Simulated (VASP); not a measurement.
Set up this calculation in VASP 6.6.1, as the native input.

```
Task                   : single point
Functional             : PBEsol
Potentials or basis    : VASP PAW PBE potentials, release 64 (Y_sv, P)
Cutoff                 : 520 eV
k mesh                 : 8 × 8 × 8
Occupations            : gaussian, width 0.05 eV
Spin                   : no spin polarisation
Dipole correction      : no
Further INCAR settings : ALGO = Fast; EDIFF = 1e-07; NBANDS = 15
```

The structure of YP lies in POSCAR:

```
YP
1.0
    0.0000000000      3.1119719581      3.1119719581
    3.1119719581      0.0000000000      3.1119719581
    3.1119719581      3.1119719581      0.0000000000
Y P
1 1
Direct
    0.0000000000      0.0000000000      0.0000000000
    0.2500000000      0.2500000000      0.2500000000
```

The cell comes from a database or a generator and needn't be the stable form of this composition.

The input as run:

INCAR

```
SYSTEM = YP
ALGO     = Fast           ! electronic algorithm
EDIFF    = 1E-7           ! SCF threshold, eV
ENCUT    = 520            ! plane-wave cutoff, eV
GGA      = PS             ! functional
ISIF     = 2              ! what is computed and relaxed
ISMEAR   = 0              ! smearing method
LASPH    = .True.         ! aspherical terms in the spheres
LCHARG   = .True.         ! write CHGCAR
LELF     = .True.         ! ELF
LREAL    = .False.        ! projectors in reciprocal space
LVHAR    = .True.       
LWAVE    = .False.        ! write WAVECAR
NBANDS   = 15             ! bands
NELM     = 100            ! most SCF steps
PREC     = Accurate       ! precision mode
SIGMA    = 0.05           ! smearing width, eV
```

KPOINTS

```
k-points
0
Gamma
  8 8 8
  0 0 0
```

Potentials or basis: VASP PAW PBE potentials, release 64 (Y_sv, P).

Command:

```sh
$ cat potpaw_PBE.64/Y_sv/POTCAR potpaw_PBE.64/P/POTCAR > POTCAR
$ mpirun -np 1 vasp_std > vasp.out
```

Results of the run:

```
Pressure               : 0.0 GPa
Band gap on the k mesh : 1.51 eV, direct
```

Caveat: the PAW data sets were made with another functional, which shifts forces and pressure a little.

Wall time 31 s on 1 thread of Intel(R) Xeon(R) 6975P-C (Granite Rapids), with other jobs on the host, peak memory 0.23 GiB.
